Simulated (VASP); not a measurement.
Computed with PBE GGA with D4 dispersion, VASP's PBE PAW potentials (set 64) (plane waves; VASP).

VASP input:

### INCAR
```
LASPH = .TRUE.
EDIFF = 1E-7   ! SCF stop (eV)
LORBIT = 11
LWAVE = .FALSE.
NELM = 100   ! most electronic steps
LCHARG = .TRUE.
PREC = Accurate
LREAL = .FALSE.
IVDW = 13   ! D4
LEFG = .TRUE.
SYSTEM = Be2C
ISIF = 2   ! forces and stress, cell fixed
ENCUT = 520   ! plane-wave cut-off (eV)
ALGO = Normal
GGA = PE   ! PBE
NEDOS = 601
ISMEAR = -5   ! tetrahedra, Bloechl
```

**KPOINTS**
```
Automatic mesh
0
Gamma
10 10 10
0 0 0
```

File POSCAR:
```
Be2C
1
    0.0000000000     2.1533614516     2.1533614516
    2.1533614516     0.0000000000     2.1533614516
    2.1533614516     2.1533614516    -0.0000000000
Be C
2 1
Direct
  0.2500000000   0.2500000000   0.2500000000
  0.7500000000   0.7500000000   0.7500000000
  0.0000000000   1.0000000000   0.0000000000
```

POTCAR, in this order: Be C (PBE.64 set). Program: vasp_std.

Output of the run:

### OUTCAR
```
 ion  position               nearest neighbor table
   1  0.250  0.250  0.250-   3 1.86   3 1.86   3 1.86   3 1.86   2 2.15   2 2.15   2 2.15   2 2.15
                             2 2.15   2 2.15
   2  0.750  0.750  0.750-   3 1.86   3 1.86   3 1.86   3 1.86   1 2.15   1 2.15   1 2.15   1 2.15
                             1 2.15   1 2.15
   3  0.000  0.000  0.000-   2 1.86   2 1.86   2 1.86   1 1.86   1 1.86   1 1.86   2 1.86   1 1.86
  LATTYP: Found a face centered cubic cell.
 ALAT       =     4.3067229032
 Subroutine PRICEL returns:
 Original cell was already a primitive cell.
 Subroutine GETGRP returns: Found 48 space group operations
The static configuration has the point symmetry O_h .
The dynamic configuration has the point symmetry O_h .
 Subroutine INISYM returns: Found 48 space group operations
 Subroutine IBZKPT returns following result:
 Found     47 irreducible k-points:

 Following reciprocal coordinates:
            Coordinates               Weight
  0.000000  0.000000  0.000000      1.000000
  0.100000  0.000000  0.000000      8.000000
  0.200000  0.000000  0.000000      8.000000
  0.300000  0.000000  0.000000      8.000000
  0.400000  0.000000  0.000000      8.000000
  0.500000  0.000000  0.000000      4.000000
  0.100000  0.100000  0.000000      6.000000
  0.200000  0.100000  0.000000     24.000000
  0.300000  0.100000  0.000000     24.000000
  0.400000  0.100000  0.000000     24.000000
  0.500000  0.100000  0.000000     24.000000
 -0.400000  0.100000  0.000000     24.000000
 -0.300000  0.100000  0.000000     24.000000
 -0.200000  0.100000  0.000000     24.000000
 -0.100000  0.100000  0.000000     12.000000
  0.200000  0.200000  0.000000      6.000000
  0.300000  0.200000  0.000000     24.000000
  0.400000  0.200000  0.000000     24.000000
  0.500000  0.200000  0.000000     24.000000
 -0.400000  0.200000  0.000000     24.000000
 -0.300000  0.200000  0.000000     24.000000
 -0.200000  0.200000  0.000000     12.000000
  0.300000  0.300000  0.000000      6.000000
  0.400000  0.300000  0.000000     24.000000
  0.500000  0.300000  0.000000     24.000000
 -0.400000  0.300000  0.000000     24.000000
 -0.300000  0.300000  0.000000     12.000000
  0.400000  0.400000  0.000000      6.000000
  0.500000  0.400000  0.000000     24.000000
 -0.400000  0.400000  0.000000     12.000000
  0.500000  0.500000  0.000000      3.000000
  0.300000  0.200000  0.100000     24.000000
  0.400000  0.200000  0.100000     48.000000
  0.500000  0.200000  0.100000     48.000000
 -0.400000  0.200000  0.100000     24.000000
  0.400000  0.300000  0.100000     24.000000
  0.500000  0.300000  0.100000     48.000000
 -0.400000  0.300000  0.100000     48.000000
 -0.300000  0.300000  0.100000     48.000000
 -0.200000  0.300000  0.100000     24.000000
   k-points           NKPTS =     47   k-points in BZ     NKDIM =     47   number of bands    NBANDS=      8
   number of dos      NEDOS =    601   number of ions     NIONS =      3
   total plane-waves  NPLWV =  13824
   dimension x,y,z NGX =    24 NGY =   24 NGZ =   24
   dimension x,y,z NGXF=    48 NGYF=   48 NGZF=   48
   ions per type =               2   1
   PREC   = accura    normal or accurate (medium, high low for compatibility)
   ISTART =      0    job   : 0-new  1-cont  2-samecut
   ICHARG =      2    charge: 1-file 2-atom 10-const
   ISPIN  =      1    spin polarized calculation?
   LNONCOLLINEAR =      F non collinear calculations
   LSORBIT =      F    spin-orbit coupling
   INIWAV =      1    electr: 0-lowe 1-rand  2-diag
   ENCUT  =  520.0 eV  38.22 Ry    6.18 a.u.   5.66  5.66  5.66*2*pi/ulx,y,z
   NELM   =    100;   NELMIN=  2; NELMDL= -5     # of ELM steps
   EDIFF  = 0.1E-06   stopping-criterion for ELM
...
```

OSZICAR:
```
       N       E                     dE             d eps       ncg     rms          rms(c)
DAV:   1     0.366193559719E+01    0.36619E+01   -0.41264E+03   760   0.917E+02
DAV:   2    -0.182186942552E+02   -0.21881E+02   -0.21460E+02  1176   0.126E+02
DAV:   3    -0.185739695283E+02   -0.35528E+00   -0.35526E+00   904   0.165E+01
DAV:   4    -0.185756231592E+02   -0.16536E-02   -0.16536E-02  1200   0.123E+00
DAV:   5    -0.185756246115E+02   -0.14523E-05   -0.14523E-05   912   0.207E-02    0.540E+00
DAV:   6    -0.175204374072E+02    0.10552E+01   -0.41306E+00   784   0.115E+01    0.218E+00
DAV:   7    -0.174613533518E+02    0.59084E-01   -0.16373E-01  1080   0.329E+00    0.127E+00
DAV:   8    -0.174519005079E+02    0.94528E-02   -0.10220E-02   776   0.152E+00    0.145E-01
DAV:   9    -0.174519390763E+02   -0.38568E-04   -0.54455E-05  1248   0.720E-02    0.112E-01
DAV:  10    -0.174519808257E+02   -0.41749E-04   -0.12176E-04   840   0.998E-02    0.109E-02
DAV:  11    -0.174519777619E+02    0.30639E-05   -0.31267E-05   864   0.319E-02    0.280E-03
DAV:  12    -0.174519776025E+02    0.15938E-06   -0.11151E-06   904   0.931E-03    0.119E-03
DAV:  13    -0.174519776052E+02   -0.26738E-08   -0.67761E-08   520   0.223E-03
   1 F= -.17944370E+02 E0= -.17944370E+02  d E =0.000000E+00
```

### OUTCAR
```
------------------------ aborting loop because EDIFF is reached ----------------------------------------
  Edisp (eV):   -0.49239
  FORCE on cell =-STRESS in cart. coord.  units (eV):
  Direction    XX          YY          ZZ          XY          YZ          ZX
  --------------------------------------------------------------------------------------
  Total      -0.03772    -0.03772    -0.03772     0.00000    -0.00000     0.00000
  in kB      -3.02623    -3.02623    -3.02623     0.00000    -0.00000     0.00000
  external pressure =       -3.03 kB  Pullay stress =        0.00 kB
  volume of cell :       19.97
      direct lattice vectors                 reciprocal lattice vectors
     0.000000000  2.153361452  2.153361452    -0.232195110  0.232195110  0.232195110
     2.153361452  0.000000000  2.153361452     0.232195110 -0.232195110  0.232195110
     2.153361452  2.153361452  0.000000000     0.232195110  0.232195110 -0.232195110
  FREE ENERGIE OF THE ION-ELECTRON SYSTEM (eV)
  ---------------------------------------------------
  free  energy   TOTEN  =       -17.9443702987 eV

  energy  without entropy=      -17.9443702987  energy(sigma->0) =      -17.94437030

 total charge

# of ion       s       p       d       tot
------------------------------------------
    1        0.432   0.857   0.000   1.289
    2        0.432   0.857   0.000   1.289
    3        0.806   1.708   0.000   2.514
--------------------------------------------------
tot          1.671   3.422   0.000   5.093

 Electric field gradients after diagonalization (V/A^2)
 (convention: |V_zz| > |V_xx| > |V_yy|)
----------------------------------------------------------------------
 ion       V_xx      V_yy      V_zz     asymmetry (V_yy - V_xx)/ V_zz
----------------------------------------------------------------------
   1      -0.000    -0.000     0.000       0.000
   2      -0.000    -0.000     0.000       0.000
   3       0.000     0.000    -0.000       0.000
```
(Selected blocks of OUTCAR.)

The compound is Be2C in the antifluorite structure. It was relaxed first.
